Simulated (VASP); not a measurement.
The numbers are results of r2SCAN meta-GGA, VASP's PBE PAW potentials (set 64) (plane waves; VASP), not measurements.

The input files of a VASP run:

POSCAR:
```
ICl3
1.0
  5.5575297045  -0.0566176384  -0.0188340481
  0.8643495983   5.7614271143   0.0058972330
  1.6051839728   2.4005613210   7.9369190167
I Cl
2 6
Cartesian
  1.3050478208   0.4381042214   1.4627241558
  6.7220154548   7.6672665755   6.4612580458
  5.6763022930   4.3950163378   1.0727269400
  2.3507609826   3.7103544591   6.8512552616
  2.5434333311   5.3122706111   3.6325843100
  5.4836299445   2.7931001858   4.2913978916
  4.9408380705   6.0912220858   6.3078738087
  3.0862252051   2.0141487111   1.6161083929
```

**KPOINTS**
```
Automatic mesh
0
Gamma
4 4 3
0 0 0
```

**INCAR**
```
SYSTEM = ICl3
PREC = Accurate
ENCUT = 400
EDIFF = 1E-6
NELM = 100
ALGO = Normal
LREAL = .FALSE.
LASPH = .TRUE.
ISMEAR = 0
SIGMA = 0.05
METAGGA = R2SCAN
LMIXTAU = .TRUE.
LMAXMIX = 4
LWAVE = .FALSE.
LCHARG = .FALSE.
IBRION = 2
ISIF = 3
NSW = 60
EDIFFG = -0.02
```

POTCAR, in this order: I Cl (PBE.64 set). Program: vasp_std.

Output of the run:

OUTCAR:
```
 ion  position               nearest neighbor table
   1  0.181  0.001  0.185-   5 2.37   8 2.38   3 2.72   4 2.75
   2  0.819  0.999  0.815-   6 2.37   7 2.38   4 2.72   3 2.75
   3  0.871  0.714  0.137-   1 2.72   2 2.75
   4  0.129  0.286  0.863-   2 2.72   1 2.75
   5  0.211  0.733  0.458-   1 2.37
   6  0.789  0.267  0.542-   2 2.37
   7  0.546  0.731  0.796-   2 2.38
   8  0.454  0.269  0.204-   1 2.38
  LATTYP: Found a triclinic cell.
 ALAT       =     5.5578500065
 B/A-ratio  =     2.9612661105
 C/A-ratio  =     1.3449514071
 COS(alpha) =     0.0042794494
 COS(beta)  =     0.6357508227
 COS(gamma) =     0.6788765628
 Subroutine PRICEL returns:
 Original cell was already a primitive cell.
 Subroutine GETGRP returns: Found  2 space group operations
The static configuration has the point symmetry S_2 .
The dynamic configuration has the point symmetry S_2 .
 Subroutine INISYM returns: Found  2 space group operations
 Subroutine IBZKPT returns following result:
 Found     26 irreducible k-points:

 Following reciprocal coordinates:
            Coordinates               Weight
  0.000000  0.000000  0.000000      1.000000
  0.250000  0.000000 -0.000000      2.000000
  0.500000  0.000000 -0.000000      1.000000
  0.000000  0.250000  0.000000      2.000000
  0.250000  0.250000 -0.000000      2.000000
  0.500000  0.250000 -0.000000      2.000000
 -0.250000  0.250000  0.000000      2.000000
  0.000000  0.500000  0.000000      1.000000
  0.250000  0.500000 -0.000000      2.000000
  0.500000  0.500000 -0.000000      1.000000
 -0.000000 -0.000000  0.333333      2.000000
  0.250000  0.000000  0.333333      2.000000
  0.500000  0.000000  0.333333      2.000000
 -0.250000 -0.000000  0.333333      2.000000
  0.000000  0.250000  0.333333      2.000000
  0.250000  0.250000  0.333333      2.000000
  0.500000  0.250000  0.333333      2.000000
 -0.250000  0.250000  0.333333      2.000000
  0.000000  0.500000  0.333333      2.000000
  0.250000  0.500000  0.333333      2.000000
  0.500000  0.500000  0.333333      2.000000
 -0.250000  0.500000  0.333333      2.000000
  0.000000 -0.250000  0.333333      2.000000
  0.250000 -0.250000  0.333333      2.000000
  0.500000 -0.250000  0.333333      2.000000
 -0.250000 -0.250000  0.333333      2.000000
   k-points           NKPTS =     26   k-points in BZ     NKDIM =     26   number of bands    NBANDS=     33
   number of dos      NEDOS =    301   number of ions     NIONS =      8
   total plane-waves  NPLWV =  80640
   dimension x,y,z NGX =    36 NGY =   40 NGZ =   56
   dimension x,y,z NGXF=    72 NGYF=   80 NGZF=  112
   ions per type =               2   6
   PREC   = accura    normal or accurate (medium, high low for compatibility)
   ISTART =      0    job   : 0-new  1-cont  2-samecut
   ICHARG =      2    charge: 1-file 2-atom 10-const
   ISPIN  =      1    spin polarized calculation?
   LNONCOLLINEAR =      F non collinear calculations
   LSORBIT =      F    spin-orbit coupling
   INIWAV =      1    electr: 0-lowe 1-rand  2-diag
   ENCUT  =  400.0 eV  29.40 Ry    5.42 a.u.   9.06  9.50 13.77*2*pi/ulx,y,z
   NELM   =    100;   NELMIN=  2; NELMDL= -5     # of ELM steps
   EDIFF  = 0.1E-05   stopping-criterion for ELM
   LREAL  =      F    real-space projection
   NLSPLINE    = F    spline interpolate recip. space projectors
   LMAXMIX     =    4 max onsite mixed and CHGCAR
   VOSKOWN=      0    Vosko Wilk Nusair interpolation
   EDIFFG = -.2E-01   stopping-criterion for IOM
   NSW    =     60    number of steps for IOM
...
```

### OSZICAR
```
       N       E                     dE             d eps       ncg     rms          rms(c)
DAV:   1     0.304667954914E+03    0.30467E+03   -0.20970E+04  1716   0.118E+03
DAV:   2    -0.691514249703E+02   -0.37382E+03   -0.36988E+03  2349   0.237E+02
DAV:   3    -0.103346672311E+03   -0.34195E+02   -0.34039E+02  2100   0.857E+01
DAV:   4    -0.103872471777E+03   -0.52580E+00   -0.52489E+00  1871   0.127E+01
DAV:   5    -0.103885411985E+03   -0.12940E-01   -0.12937E-01  1993   0.202E+00    0.199E+01
DAV:   6    -0.952388549568E+02    0.86466E+01   -0.54793E+00  1750   0.141E+01    0.158E+01
DAV:   7    -0.833483337969E+02    0.11891E+02   -0.62372E+00  1935   0.120E+01    0.601E+00
DAV:   8    -0.878151584023E+02   -0.44668E+01   -0.30498E+00  1736   0.102E+01    0.675E+00
DAV:   9    -0.875164680347E+02    0.29869E+00   -0.77369E-02  1973   0.172E+00    0.541E+00
DAV:  10    -0.876482346461E+02   -0.13177E+00   -0.19574E-01  1728   0.298E+00    0.464E+00
DAV:  11    -0.874901014197E+02    0.15813E+00   -0.14576E-01  1717   0.319E+00    0.159E+00
DAV:  12    -0.875359335562E+02   -0.45832E-01   -0.12940E-02  1742   0.847E-01    0.105E+00
DAV:  13    -0.875440798967E+02   -0.81463E-02   -0.32513E-03  1772   0.371E-01    0.856E-01
DAV:  14    -0.875576567837E+02   -0.13577E-01   -0.40492E-03  1742   0.484E-01    0.559E-01
DAV:  15    -0.875587048891E+02   -0.10481E-02   -0.27835E-03  1797   0.418E-01    0.345E-01
DAV:  16    -0.875594574639E+02   -0.75257E-03   -0.70931E-04  1746   0.231E-01    0.231E-01
DAV:  17    -0.875597033777E+02   -0.24591E-03   -0.93358E-05  1747   0.834E-02    0.150E-01
DAV:  18    -0.875594816893E+02    0.22169E-03   -0.31474E-04  1729   0.139E-01    0.104E-01
DAV:  19    -0.875598001684E+02   -0.31848E-03   -0.14472E-04  1730   0.101E-01    0.553E-02
DAV:  20    -0.875598134576E+02   -0.13289E-04   -0.85079E-06  1864   0.210E-02    0.357E-02
DAV:  21    -0.875598405831E+02   -0.27125E-04   -0.17370E-05  1731   0.326E-02    0.213E-02
DAV:  22    -0.875598411052E+02   -0.52215E-06   -0.62161E-07   934   0.593E-03
   1 F= -.87559841E+02 E0= -.87559841E+02  d E =-.875598E+02
```

OUTCAR:
```
------------------------ aborting loop because EDIFF is reached ----------------------------------------
  FORCE on cell =-STRESS in cart. coord.  units (eV):
  Direction    XX          YY          ZZ          XY          YZ          ZX
  --------------------------------------------------------------------------------------
  Total       -0.0459402     -0.0505078     -0.0367489     -0.0032034     -0.0075156      0.0054666
  in kB       -0.2891219     -0.3178676     -0.2312769     -0.0201602     -0.0472989      0.0344039
  external PRESSURE =      -0.2794221 kB  Pullay stress =       0.0000000 kB
  volume of cell :      254.58
      direct lattice vectors                 reciprocal lattice vectors
     5.557529705 -0.056617638 -0.018834048     0.179566421 -0.026910346 -0.028176828
     0.864349598  5.761427114  0.005897233     0.001587552  0.173383943 -0.052761922
     1.605183973  2.400561321  7.936919017     0.000424926 -0.000192684  0.125965814
 POSITION                                       TOTAL-FORCE (eV/Angst)
 -----------------------------------------------------------------------------------
      1.30505      0.43810      1.46272         0.000012      0.007079      0.002606
      6.72202      7.66727      6.46126        -0.000012     -0.007079     -0.002606
      5.67630      4.39502      1.07273         0.007528      0.010571     -0.014609
      2.35076      3.71035      6.85126        -0.007528     -0.010571      0.014609
      2.54343      5.31227      3.63258        -0.003658     -0.009014     -0.006309
      5.48363      2.79310      4.29140         0.003658      0.009014      0.006309
      4.94084      6.09122      6.30787         0.010071     -0.001166      0.009310
      3.08623      2.01415      1.61611        -0.010071      0.001166     -0.009310
 -----------------------------------------------------------------------------------
    total drift:                                0.000000      0.000000     -0.000000
  FREE ENERGIE OF THE ION-ELECTRON SYSTEM (eV)
  ---------------------------------------------------
  free  energy   TOTEN  =       -87.5598411052 eV

  energy  without entropy=      -87.5598411052  energy(sigma->0) =      -87.55984111

 reached required accuracy - stopping structural energy minimisation
```
(Selected blocks of OUTCAR.)

File OUTCAR:
```
 val. band max:        0.4120011523   @ k =   0.5000   0.0000   0.3333

 cond. band min:       2.3817223933   @ k =   0.0000   0.5000   0.0000


 Fermi energy:         0.6541641059

 k-point     1 :       0.0000    0.0000    0.0000
  band No.  band energies     occupation
      1     -16.2073      2.00000
      2     -15.8337      2.00000
      3     -14.5512      2.00000
      4     -14.5112      2.00000
      5     -14.3512      2.00000
      6     -14.1050      2.00000
      7     -11.8833      2.00000
      8     -11.5739      2.00000
      9      -5.0878      2.00000
     10      -4.8258      2.00000
     11      -4.7094      2.00000
     12      -4.5986      2.00000
     13      -3.1837      2.00000
     14      -2.4469      2.00000
     15      -2.4366      2.00000
     16      -2.3456      2.00000
     17      -2.1178      2.00000
     18      -1.9472      2.00000
     19      -1.7647      2.00000
     20      -1.4921      2.00000
     21      -1.3949      2.00000
     22      -1.2143      2.00000
     23      -1.1812      2.00000
     24      -1.1267      2.00000
     25      -1.0385      2.00000
     26      -0.9439      2.00000
     27      -0.2180      2.00000
     28      -0.0941      2.00000
     29       2.9279      0.00000
     30       3.3302      0.00000
     31       3.4418      0.00000
     32       3.6085      0.00000
     33       6.9351      0.00000

 k-point     2 :       0.2500    0.0000   -0.0000
  band No.  band energies     occupation
      1     -16.1475      2.00000
      2     -15.8548      2.00000
      3     -14.5512      2.00000
      4     -14.5212      2.00000
      5     -14.4081      2.00000
      6     -14.0775      2.00000
      7     -11.9576      2.00000
      8     -11.5221      2.00000
      9      -5.2166      2.00000
     10      -4.8239      2.00000
     11      -4.7379      2.00000
     12      -4.6234      2.00000
     13      -3.2795      2.00000
     14      -2.7401      2.00000
     15      -2.3668      2.00000
...
```

Unless said otherwise, spin-orbit coupling is left out, though it shifts the bands of the heavy elements here.

The structure comes from a measured ICl3 entry of the Crystallography Open Database, whose conditions weren't checked. It was relaxed first. The start is the result of an earlier pass.
